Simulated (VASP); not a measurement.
Level of theory: PBE GGA, VASP's PBE PAW potentials (set 64) (plane waves; VASP 6.6.1).

Input for VASP

File POSCAR:
```
AlN
1
    1.5384410000    -2.7340490000     0.0000000000
    1.5384410000     2.7340490000     0.0000000000
    0.0000000000     0.0000000000     4.9712190000
Al N
2 2
Direct
  0.6666670000   0.3333330000   0.5000000000
  0.3333330000   0.6666670000   0.0000000000
  0.6666670000   0.3333330000   0.8820000000
  0.3590640000   0.6923980000   0.3820000000
```

### KPOINTS
```
Automatic mesh
0
Gamma
7 7 4
0 0 0
```

INCAR:
```
SYSTEM = AlN
PREC = Accurate; ENCUT = 520; LREAL = .FALSE.
LASPH = .TRUE.
EDIFF = 1E-6; NELM = 100; ALGO = Normal
ISMEAR = 0; SIGMA = 0.05
GGA = PE
ISIF = 2
LWAVE = .FALSE.; LCHARG = .FALSE.
```

POTCAR, in this order: Al N (PBE.64 set). Program: vasp_std.

What does the run give for the energy per atom (σ→0), pressure?

The energy per atom (σ→0) is -7426 meV/atom and the pressure is 3.81 GPa.

### OSZICAR
```
...
DAV:   7    -0.297163925262E+02   -0.11620E-01   -0.63393E-01  2692   0.639E+00    0.290E+00
DAV:   8    -0.297088149256E+02    0.75776E-02   -0.75173E-02  2708   0.290E+00    0.468E-01
DAV:   9    -0.297044016037E+02    0.44133E-02   -0.19218E-02  3064   0.104E+00    0.238E-01
DAV:  10    -0.297049394709E+02   -0.53787E-03   -0.21388E-03  2836   0.359E-01    0.120E-01
DAV:  11    -0.297048771316E+02    0.62339E-04   -0.21286E-04  2836   0.120E-01    0.259E-02
DAV:  12    -0.297048801445E+02   -0.30128E-05   -0.61516E-06  2692   0.259E-02    0.744E-03
DAV:  13    -0.297048800343E+02    0.11020E-06   -0.45307E-06  2776   0.175E-02
   1 F= -.29704880E+02 E0= -.29704880E+02  d E =-.170534E-12
```

The compound is AlN in a distorted wurtzite structure: the cell is strained, so that its base is no longer exactly hexagonal, and one N atom is displaced from its ideal site. Neither the cell nor the atoms were relaxed, so the energy and pressure are those of the distorted crystal, not of equilibrium wurtzite AlN.
